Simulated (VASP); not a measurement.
PbI$_{2}$ (space group R-3m): the measured cell of entry 9009142 of the Crystallography Open Database is

```cif
data_I6Pb3
_chemical_formula_sum 'Pb3 I6'
_space_group_name_H-M_alt 'R-3m :H'
_space_group_IT_number 166
_space_group_name_Hall '-R 3 2"'
_cell_length_a 4.55700
_cell_length_b 4.55700
_cell_length_c 20.93700
_cell_angle_alpha 90.000
_cell_angle_beta 90.000
_cell_angle_gamma 120.000
loop_
_atom_site_label
_atom_site_type_symbol
_atom_site_symmetry_multiplicity
_atom_site_Wyckoff_symbol
_atom_site_fract_x
_atom_site_fract_y
_atom_site_fract_z
_atom_site_occupancy
Pb1 Pb 3 a 0.00000 0.00000 0.00000 1
I1 I 6 c 0.00000 0.00000 0.24500 1
```
(The calculation used a cell of 3 atoms; values per cell refer to that cell.)

Level of theory: PBEsol GGA, VASP's PBE PAW potentials (set 64) (plane waves; VASP). Numerical set-up: 400 eV cut-off, 7×7×7 Γ-centred mesh, tetrahedra with Blöchl corrections, potentials Pb_d I.

The calculation is for a static lattice at zero pressure; the measurement, whose temperature isn't given here, holds thermal and zero-point expansion. The entry's conditions were not checked, so it may have been measured under pressure.

Q: How far does the relaxed conventional cell lie from the measured one?

A: 
```tsv
	measured	computed	difference
a (Å)	4.557	4.533	-0.5 %
c (Å)	20.937	21.240	+1.4 %
V (Å³/atom)	41.84	42.00	+0.4 %
```

The structure comes from a measured PbI2 entry (R-3m) of the Crystallography Open Database, whose conditions weren't checked. It was relaxed first. Symmetry was kept, so distortions that lower it aren't found.
